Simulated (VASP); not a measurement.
Data:

```
CrSb
1.0
    0.00000     3.00789     3.00789
    3.00789     0.00000     3.00789
    3.00789     3.00789     0.00000
Cr Sb
1 1
Direct
  0.00000   0.00000   0.00000
  0.25000   0.25000   0.25000
```
Starting moments (μB, in the order of the record's atoms Cr Sb): 3.1 -0.2.

Computed with PBEsol GGA, VASP's PBE PAW potentials (set 64) (plane waves; VASP). Numerical set-up: 400 eV cut-off, 12×12×12 Γ-centred mesh, tetrahedra with Blöchl corrections, potentials Cr_pv Sb.

Unless said otherwise, spin-orbit coupling is left out, though it shifts the bands of the heavy elements here.

Question: Tabulate the total density of states (states/eV per cell) against energy (eV; zero at the valence-band maximum or, without a gap, the Fermi level).

Answer: 
```
E (eV) | DOS (states/eV)
    -9.93 |  0.14
    -9.34 | ## 0.71
    -8.86 | ##### 1.91
    -8.27 | # 0.33
    -7.68 |  0.00
    -7.09 |  0.00
    -6.62 |  0.00
    -6.03 |  0.00
    -5.44 |  0.00
    -4.97 |  0.00
    -4.38 |  0.00
    -3.79 | # 0.56
    -3.32 | ###### 2.19
    -2.73 | ### 1.29
    -2.13 | ######### 3.40
    -1.54 | ## 0.80
    -1.07 | ############################## 11.5
    -0.48 | ## 0.70
     0.11 | ## 0.84
     0.58 | ### 1.30
     1.17 | ##### 1.86
     1.76 | ############# 4.82
     2.35 | ##### 1.86
     2.82 | #### 1.72
     3.41 | ## 0.76
```
Within 2 eV below the Fermi level the largest weight inside VASP's projection spheres is Cr d.

The structure was generated: CrSb was put into the zinc blende type (F-43m), which need not be its known phase. It was relaxed first, which changed the volume by -18 %.
